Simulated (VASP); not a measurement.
# PtSeS in VASP: notebook

Runs on PtSeS. Level: PBE+D3(BJ). Tasks: single point.

All numbers are computed with VASP 6.6.1; they aren't measurements. Logs are shortened: lines on timing, memory, paths and dates and some standing lists are left out, and cuts for length are marked.

### 1 The structure

The cell holds a slab with vacuum, 3 atoms: a = 3.477 Å, b = 3.477 Å, c = 32.000 Å, α = 90.00°, β = 90.00°, γ = 120.00°.

The cell was built by a generator and needn't be a form met in nature.

### 2 Single point, PBE+D3(BJ)

The input, INCAR:

```
SYSTEM = PtSeS
ALGO = Fast
DIPOL = 0.5 0.5 0.500
EDIFF = 1E-6
ENCUT = 520
GGA = PE
IDIPOL = 3
ISIF = 2
ISMEAR = 0
IVDW = 12
LASPH = .TRUE.
LCHARG = .TRUE.
LDIPOL = .TRUE.
LELF = .TRUE.
LREAL = .FALSE.
LVACPOTAV = .TRUE.
LVHAR = .TRUE.
LWAVE = .FALSE.
NBANDS = 18
NELM = 80
PREC = Accurate
SIGMA = 0.1
```

The input, KPOINTS:

```
k-points
0
G
  15 15 1
  0 0 0
```

The input, POSCAR:

```
PtSeS
1.0
    3.4773378628      0.0000000000      0.0000000000
   -1.7386689314      3.0114629267      0.0000000000
    0.0000000000      0.0000000000     32.0000000000
Pt S Se
1 1 1
Direct
    0.0000000000      0.0000000000      0.5031866041
    0.3333333333      0.6666666667      0.5446118038
    0.3333333333      0.6666666667      0.4522015922
```

Potentials or basis: VASP PAW PBE potentials, release 64 (Pt, S, Se).

On the command line:

```sh
$ cat potpaw_PBE.64/Pt/POTCAR potpaw_PBE.64/S/POTCAR potpaw_PBE.64/Se/POTCAR > POTCAR
$ mpirun -np 1 vasp_std > vasp.out
```

OUTCAR:

```text
SYSTEM = PtSeS
   EDIFF = 1E-6
   ENCUT = 520
   GGA = PE
   ISIF = 2
   ISMEAR = 0
   IVDW = 12
   LASPH = .TRUE.
   LREAL = .FALSE.
   NELM = 80
   PREC = Accurate
 IVDW          = 12

 ion  position               nearest neighbor table
   1  0.000  0.000  0.503-   2 2.41   2 2.41   2 2.41   3 2.59   3 2.59   3 2.59
   2  0.333  0.667  0.545-   1 2.41   1 2.41   1 2.41
   3  0.333  0.667  0.452-   1 2.59   1 2.59   1 2.59

  LATTYP: Found a hexagonal cell.
 ALAT       =     3.4773378628
 C/A-ratio  =     9.2024420009

  Lattice vectors:

 A1 = (   3.4773378628,   0.0000000000,   0.0000000000)
 A2 = (  -1.7386689314,   3.0114629267,   0.0000000000)
 A3 = (   0.0000000000,   0.0000000000,  32.0000000000)

Analysis of symmetry for initial positions (statically):
=====================================================================
 Subroutine PRICEL returns:
 Original cell was already a primitive cell.

 Routine SETGRP: Setting up the symmetry group for a
 hexagonal supercell.

 Subroutine GETGRP returns: Found  6 space group operations
 (whereof  6 operations were pure point group operations)
 out of a pool of 24 trial point group operations.

The static configuration has the point symmetry C_3v.

Analysis of symmetry for dynamics (positions and initial velocities):
=====================================================================
 Subroutine PRICEL returns:
 Original cell was already a primitive cell.

 Routine SETGRP: Setting up the symmetry group for a
 hexagonal supercell.

 Subroutine GETGRP returns: Found  6 space group operations
 (whereof  6 operations were pure point group operations)
 out of a pool of 24 trial point group operations.

The dynamic configuration has the point symmetry C_3v.

 Subroutine INISYM returns: Found  6 space group operations
 (whereof  6 operations are pure point group operations),
 and found     1 'primitive' translations

----------------------------------------------------------------------------------------

                                     Primitive cell

  volume of cell :     335.1000

  direct lattice vectors                    reciprocal lattice vectors
     3.477337863  0.000000000  0.000000000     0.287576313  0.166032261  0.000000000
    -1.738668931  3.011462927  0.000000000     0.000000000  0.332064523  0.000000000
     0.000000000  0.000000000 32.000000000     0.000000000  0.000000000  0.031250000

  length of vectors
     3.477337863  3.477337863 32.000000000     0.332064523  0.332064523  0.031250000

  position of ions in fractional coordinates (direct lattice)
     0.000000000  0.000000000  0.503186604
     0.333333333  0.666666667  0.544611804
     0.333333333  0.666666667  0.452201592

  ion indices of the primitive-cell ions
   primitive index   ion index
                 1           1
                 2           2
                 3           3

----------------------------------------------------------------------------------------

 KPOINTS: k-points

Automatic generation of k-mesh.
 Grid dimensions read from file:
 generate k-points for:   15   15    1

 Generating k-lattice:

  Cartesian coordinates                     Fractional coordinates (reciprocal lattice)
     0.019171754  0.011068817  0.000000000     0.066666667  0.000000000  0.000000000
     0.000000000  0.022137635  0.000000000     0.000000000  0.066666667  0.000000000
     0.000000000  0.000000000  0.031250000     0.000000000  0.000000000  1.000000000

  Length of vectors
     0.022137635  0.022137635  0.031250000

  Shift w.r.t. Gamma in fractional coordinates (k-lattice)
     0.000000000  0.000000000  0.000000000

 Subroutine IBZKPT returns following result:
 ===========================================

 Found     27 irreducible k-points:

 Following reciprocal coordinates:
            Coordinates               Weight
  0.000000  0.000000  0.000000      1.000000
  0.066667 -0.000000  0.000000      6.000000
  0.133333  0.000000  0.000000      6.000000
  0.200000  0.000000  0.000000      6.000000
  0.266667  0.000000  0.000000      6.000000
  0.333333  0.000000  0.000000      6.000000
[... 16 lines left out ...]
  0.333333  0.200000  0.000000     12.000000
  0.400000  0.200000  0.000000      6.000000
 [... further k-points ...]
   k-points           NKPTS =     27   k-points in BZ     NKDIM =     27   number of bands    NBANDS=     18
   number of dos      NEDOS =    301   number of ions     NIONS =      3
   total plane-waves  NPLWV = 188160
   dimension x,y,z NGX =    28 NGY =   28 NGZ =  240
   dimension x,y,z NGXF=    56 NGYF=   56 NGZF=  480
   ions per type =               1   1   1
   NGX,Y,Z   is equivalent  to a cutoff of  13.39, 13.39, 12.47 a.u.
   NGXF,Y,Z  is equivalent  to a cutoff of  26.77, 26.77, 24.94 a.u.
 SYSTEM =  PtSeS
   PREC   = accura    normal or accurate (medium, high low for compatibility)
   ISTART =      0    job   : 0-new  1-cont  2-samecut
   ICHARG =      2    charge: 1-file 2-atom 10-const
   ISPIN  =      1    spin polarized calculation?
   LNONCOLLINEAR =      F non collinear calculations
   LSORBIT =      F    spin-orbit coupling
   LASPH  =      T    aspherical Exc in radial PAW
   ENCUT  =  520.0 eV  38.22 Ry    6.18 a.u.   6.47  6.47 59.50*2*pi/ulx,y,z
   NELM   =     80;   NELMIN=  2; NELMDL= -5     # of ELM steps
   EDIFF  = 0.1E-05   stopping-criterion for ELM
   LREAL  =      F    real-space projection
   EDIFFG = 0.1E-04   stopping-criterion for IOM
   NSW    =      0    number of steps for IOM
   IBRION =     -1    ionic relax: 0-MD 1-quasi-New 2-CG
   NFREE  =      0    steps in history (QN), initial steepest desc. (CG)
   ISIF   =      2    stress and relaxation
   ISYM   =      2    0-nonsym 1-usesym 2-fastsym
   POTIM  = 0.5000    time-step for ionic-motion
   TEBEG  =    0.0;   TEEND  =   0.0 temperature during run
   PSTRESS=    0.0 pullay stress
   NELECT =      22.0000    total number of electrons
   NUPDOWN=      -1.0000    fix difference up-down
   EMIN   =  10.00;   EMAX   =-10.00  energy-range for DOS
   EFERMI =   0.00;   METHOD = LEGACY
   ISMEAR =     0;   SIGMA  =   0.10  broadening in eV -4-tet -1-fermi 0-gaus
   EFERMI_NEDOS =   21; number of points for ismear=-14 and -15
   IALGO  =     68    algorithm
   IMIX   =      4    mixing-type and parameters
     AMIX     =   0.40;   BMIX     =  1.00
     AMIX_MAG =   1.60;   BMIX_MAG =  1.00
  volume/ion in A,a.u.               =     111.70       753.79
  Fermi-wavevector in a.u.,A,eV,Ry     =   0.660426  1.248024  5.934354  0.436163
  Thomas-Fermi vector in A             =   1.732870
   LORBIT       =      0    0 simple, 1 ext, 2 COOP (PROOUT), +10 PAW based schemes
   GGA     = PE    functional components
   LHFCALC =     F    Hartree Fock is set to
   AEXX    =    0.0000 exact exchange contribution
   IVDW    =    12    specifies the selected vdW correction
   LEPSILON=     F    determine dielectric tensor
   LRPA    =     F    only Hartree local field effects (RPA)
 non-spin polarized calculation
 RMM-DIIS sequential band-by-band and
 Gauss-broadening in eV      SIGMA  =   0.10
  energy-cutoff  :      520.00
  volume of cell :      335.10
 maximum number of plane-waves:      9119
 NGX is ok and might be reduce to    28
   NGX = 13   NGY = 13   NGZ =119

 dipolmoment           0.000000      0.000000     -0.027836 electrons x Angstroem

 number of electron      21.9999999 magnetization

 dipolmoment           0.000000      0.000000      0.018764 electrons x Angstroem

 Free energy of the ion-electron system (eV)
  ---------------------------------------------------
  ext. energy  EPLUGINS =         0.00000000
  ---------------------------------------------------
  free energy    TOTEN  =       -13.28943819 eV

  energy without entropy =      -13.27457105  energy(sigma->0) =      -13.28200462

 E-fermi :  -2.8604     XC(G=0):  -2.3123

 val. band max:       -2.8948535363   @ k =   0.1333   0.0667   0.0000
 cond. band min:      -2.8465371795   @ k =   0.0667   0.0667   0.0000
 fundamental gap:      0.0483163568
 Fermi energy:        -2.8603918265

 k-point     1 :       0.0000    0.0000    0.0000
  band No.  band energies     occupation
      1     -18.1049      2.00000
      2     -16.4895      2.00000
      3      -9.5888      2.00000
      4      -8.2817      2.00000
      5      -8.2817      2.00000
      6      -7.2542      2.00000
[... 10 lines left out ...]
     17       1.9643      0.00000
     18       2.3752      0.00000

 k-point     2 :       0.0667   -0.0000    0.0000
  band No.  band energies     occupation
      1     -18.0572      2.00000
      2     -16.4675      2.00000
      3      -9.5357      2.00000
      4      -8.3504      2.00000
      5      -8.2501      2.00000
      6      -7.3118      2.00000
[... 10 lines left out ...]
     17       2.0385      0.00000
     18       2.4502      0.00000

 k-point     3 :       0.1333    0.0000    0.0000
  band No.  band energies     occupation
      1     -17.9185      2.00000
      2     -16.4040      2.00000
      3      -9.3898      2.00000
      4      -8.5281      2.00000
      5      -8.1736      2.00000
      6      -7.4596      2.00000
[... 10 lines left out ...]
     17       2.2603      0.00000
     18       2.6752      0.00000

 k-point     4 :       0.2000    0.0000    0.0000
  band No.  band energies     occupation
      1     -17.7036      2.00000
      2     -16.3068      2.00000
      3      -9.2277      2.00000
      4      -8.7119      2.00000
      5      -8.1165      2.00000
      6      -7.6533      2.00000
[... 10 lines left out ...]
     17       2.6188      0.00000
     18       3.0429      0.00000

 k-point     5 :       0.2667    0.0000    0.0000
  band No.  band energies     occupation
      1     -17.4387      2.00000
      2     -16.1888      2.00000
      3      -9.2975      2.00000
      4      -8.6594      2.00000
      5      -8.1473      2.00000
      6      -7.8609      2.00000
[... 10 lines left out ...]
     17       3.1112      0.00000
     18       3.5441      0.00000

 k-point     6 :       0.3333    0.0000    0.0000
  band No.  band energies     occupation
      1     -17.1635      2.00000
      2     -16.0680      2.00000
      3      -9.5367      2.00000
      4      -8.5080      2.00000
      5      -8.2359      2.00000
      6      -8.0522      2.00000
[... 10 lines left out ...]
     17       3.7298      0.00000
     18       3.9418      0.00000

 k-point     7 :       0.4000   -0.0000    0.0000
  band No.  band energies     occupation
      1     -16.9306      2.00000
      2     -15.9663      2.00000
      3      -9.7597      2.00000
      4      -8.5133      2.00000
      5      -8.3213      2.00000
      6      -8.1771      2.00000
[... 10 lines left out ...]
     17       3.8366      0.00000
     18       4.3392      0.00000

 k-point     8 :       0.4667    0.0000    0.0000
  band No.  band energies     occupation
      1     -16.7955      2.00000
      2     -15.9069      2.00000
      3      -9.8932      2.00000
      4      -8.5856      2.00000
      5      -8.3704      2.00000
      6      -8.2358      2.00000
[... 10 lines left out ...]
     17       4.2486      0.00000
     18       4.9936      0.00000
[... 229 lines left out ...]
     17       4.3236      0.00000
     18       4.5189      0.00000

 k-point    20 :       0.4000    0.1333    0.0000
  band No.  band energies     occupation
      1     -16.7398      2.00000
      2     -15.8746      2.00000
      3      -9.7103      2.00000
      4      -9.0111      2.00000
      5      -8.3261      2.00000
      6      -7.7390      2.00000
[... 10 lines left out ...]
     17       4.4857      0.00000
     18       4.6576      0.00000

 k-point    21 :       0.2000    0.2000    0.0000
  band No.  band energies     occupation
      1     -17.0997      2.00000
      2     -16.0354      2.00000
      3      -9.3749      2.00000
      4      -8.7011      2.00000
      5      -8.4669      2.00000
      6      -7.5854      2.00000
[... 10 lines left out ...]
     17       3.9172      0.00000
     18       4.3161      0.00000

 k-point    22 :       0.2667    0.2000    0.0000
  band No.  band energies     occupation
      1     -16.8819      2.00000
      2     -15.9359      2.00000
      3      -9.4671      2.00000
      4      -8.9736      2.00000
      5      -8.2989      2.00000
      6      -7.5114      2.00000
[... 10 lines left out ...]
     17       4.0278      0.00000
     18       4.6446      0.00000

 k-point    23 :       0.3333    0.2000    0.0000
  band No.  band energies     occupation
      1     -16.7267      2.00000
      2     -15.8632      2.00000
      3      -9.5111      2.00000
      4      -9.1644      2.00000
      5      -8.2514      2.00000
      6      -7.4761      2.00000
[... 10 lines left out ...]
     17       4.5789      0.00000
     18       5.2193      0.00000

 k-point    24 :       0.4000    0.2000    0.0000
  band No.  band energies     occupation
      1     -16.6703      2.00000
      2     -15.8362      2.00000
      3      -9.5204      2.00000
      4      -9.2330      2.00000
      5      -8.2710      2.00000
      6      -7.4351      2.00000
[... 10 lines left out ...]
     17       4.8137      0.00000
     18       5.2813      0.00000

 [... further k-points ...]

------------------------ aborting loop because EDIFF is reached ----------------------------------------

 Edisp (eV)   -0.90069

 E8    (eV) :    -0.3996

  FORCE on cell =-STRESS in cart. coord.  units (eV):
  Direction    XX          YY          ZZ          XY          YZ          ZX
  --------------------------------------------------------------------------------------
  -------------------------------------------------------------------------------------
  Total      -0.07435    -0.07435    -0.07086     0.00000    -0.00000     0.00000
  in kB      -0.35550    -0.35550    -0.33880     0.00000    -0.00000     0.00000
  external pressure =       -0.35 kB  Pullay stress =        0.00 kB

 VOLUME and BASIS-vectors are now :
 -----------------------------------------------------------------------------
  energy-cutoff  :      520.00
  volume of cell :      335.10
      direct lattice vectors                 reciprocal lattice vectors
     3.477337863  0.000000000  0.000000000     0.287576313  0.166032261  0.000000000
    -1.738668931  3.011462927  0.000000000     0.000000000  0.332064523  0.000000000
     0.000000000  0.000000000 32.000000000     0.000000000  0.000000000  0.031250000

 POSITION                                       TOTAL-FORCE (eV/Angst)
 -----------------------------------------------------------------------------------
      0.00000      0.00000     16.10197         0.000000     -0.000000      0.031386
     -0.00000      2.00764     17.42758        -0.000000      0.000000     -0.035186
     -0.00000      2.00764     14.47045        -0.000000     -0.000000      0.003799
 -----------------------------------------------------------------------------------
    total drift:                                0.000000     -0.000000      0.000161

  FREE ENERGIE OF THE ION-ELECTRON SYSTEM (eV)
  ---------------------------------------------------
  free  energy   TOTEN  =       -14.1901328383 eV

  energy  without entropy=      -14.1752657048  energy(sigma->0) =      -14.18269927

 vacuum level on the upper side and lower side of the slab         2.171         1.846
```

Run time: 2.5 min. Hardware: 1 thread of AMD EPYC 9R45 (Zen 5), shared host; peak memory 0.55 GiB.

What came out:

```yaml
Free_energy: -14.1901 eV
Largest_force: 0.035 eV/Å
Band_gap_on_the_k_mesh: none (metal or under the smearing width)
Dispersion_energy_per_atom: -0.300 eV
Work_function_of_the_upper_face: 5.03 eV
Work_function_of_the_lower_face: 4.71 eV
```

Forces in eV/Å, atoms in the order of the input:
```
Pt   0.000  0.000  0.031
S    0.000  0.000 -0.035
Se   0.000  0.000  0.004
```

Levels at points of the mesh, in eV from the Fermi level:
```tsv
k point	band 8	band 9	band 10	band 11	band 12	band 13	band 14	band 15
(0.00, 0.00, 0.00)	-2.99	-1.69	0.49	0.49	0.82	0.82	3.00	4.29
```

The run has no spin-orbit coupling, so splittings on Pt are missing.

### 3 Single point, PBE+D3(BJ)

This run uses another cell than the first one, of 112.06 Å³/atom, 1.003 times its volume.

The input, INCAR:

```
SYSTEM = PtSeS
PREC     = Accurate       ! precision mode
ENCUT    = 520            ! plane-wave cutoff, eV
EDIFF    = 1E-6           ! SCF threshold, eV
ISMEAR   = 0              ! smearing method
SIGMA    = 0.1            ! smearing width, eV
LREAL    = .FALSE.        ! projectors in reciprocal space
LASPH    = .TRUE.         ! aspherical terms in the spheres
NELM     = 100            ! most SCF steps
ALGO     = Fast           ! electronic algorithm
ISIF     = 2              ! what is computed and relaxed
LWAVE    = .FALSE.        ! write WAVECAR
LCHARG   = .FALSE.        ! write CHGCAR
LDIPOL   = .TRUE.       
IDIPOL   = 3            
DIPOL    = 0.5 0.5 0.500
GGA      = PE             ! functional
IVDW     = 12             ! dispersion correction
NBANDS   = 18             ! bands
```

The input, KPOINTS:

```
regular mesh
0
G
  15 15 1
  0 0 0
```

The input, POSCAR:

```
PtSeS
1.0
    3.4829596935      0.0000000000      0.0000000000
   -1.7414798467      3.0163315749      0.0000000000
    0.0000000000      0.0000000000     32.0000000000
Pt S Se
1 1 1
Direct
    0.0000000000      0.0000000000      0.5031719651
    0.3333333333      0.6666666667      0.5444964023
    0.3333333333      0.6666666667      0.4523316326
```

Potentials or basis: VASP PAW PBE potentials, release 64 (Pt, S, Se).

On the command line:

```sh
$ cat potpaw_PBE.64/Pt/POTCAR potpaw_PBE.64/S/POTCAR potpaw_PBE.64/Se/POTCAR > POTCAR
$ mpirun -np 1 vasp_std > vasp.out
```

Run time: 2.7 min. Hardware: 1 thread of AMD EPYC 9R45 (Zen 5), shared host; peak memory 0.54 GiB.

The run converged. Its results:

```yaml
Free_energy: -14.1900 eV
Largest_force: 0.030 eV/Å
Band_gap_on_the_k_mesh: none (metal or under the smearing width)
Dispersion_energy_per_atom: -0.299 eV
```

Forces on the atoms (eV/Å):
```
Pt   0.000  0.000  0.030
S    0.000  0.000 -0.030
Se   0.000  0.000  0.000
```

Levels at points of the mesh, in eV from the Fermi level:
| k point | band 9 | band 10 | band 11 | band 12 | band 13 | band 14 |
| --- | --- | --- | --- | --- | --- | --- |
| (0.00, 0.00, 0.00) | -1.67 | 0.49 | 0.49 | 0.81 | 0.81 | 2.98 |

### 4 Single point, PBE+D3(BJ)

This run uses another cell than the first one, of 95.69 Å³/atom, 0.857 times its volume.

The input, INCAR:

```
SYSTEM = PtSeS
PREC = Accurate ; ENCUT = 520
EDIFF = 1E-6 ; ISMEAR = 0
SIGMA = 0.1 ; LREAL = .False.
LASPH = .True. ; NELM = 80
ALGO = Fast ; ISIF = 2
LWAVE = .False. ; LCHARG = .False.
LDIPOL = .True. ; IDIPOL = 3
DIPOL = 0.5 0.5 0.500 ; GGA = PE
IVDW = 12 ; NBANDS = 18
```

The input, KPOINTS:

```
regular mesh
0
Gamma
  6 6 1
  0 0 0
```

The input, POSCAR:

```
PtSeS
1.0
    3.2185841600      0.0000000000      0.0000000000
   -1.6092920800      2.7873756468      0.0000000000
    0.0000000000      0.0000000000     32.0000000000
Pt S Se
1 1 1
Direct
    0.0000000000      0.0000000000      0.5000000000
    0.3333333333      0.6666666667      0.5472137024
    0.3333333333      0.6666666667      0.4527862976
```

On the command line:

```sh
$ cat potpaw_PBE.64/Pt/POTCAR potpaw_PBE.64/S/POTCAR potpaw_PBE.64/Se/POTCAR > POTCAR
$ mpirun -np 1 vasp_std > vasp.out
```

Wall time 44 s (1 thread of AMD EPYC 9R45 (Zen 5), shared host); peak memory 0.36 GiB.

The run converged. Its results:

```yaml
Free_energy: -13.5802 eV
Largest_force: 2.616 eV/Å
Band_gap_on_the_k_mesh: none (metal or under the smearing width)
Dispersion_energy_per_atom: -0.351 eV
```

Forces in eV/Å, atoms in the order of the input:
```
Pt   0.000  0.000  1.420
S    0.000  0.000  1.196
Se   0.000  0.000 -2.616
```

Levels at points of the mesh, in eV from the Fermi level:
| k point | band 8 | band 9 | band 10 | band 11 | band 12 | band 13 | band 14 | band 15 |
| --- | --- | --- | --- | --- | --- | --- | --- | --- |
| (0.00, 0.00, 0.00) | -3.41 | -2.84 | 0.76 | 0.76 | 1.46 | 1.46 | 3.49 | 4.32 |
| (0.50, 0.00, 0.00) | -3.38 | -3.37 | -1.80 | -1.56 | 1.31 | 1.76 | 2.84 | 6.06 |

Caveat: the k mesh is coarse (spacing up to 0.38 Å⁻¹), so the values aren't converged.

[end of part 1 of 2]
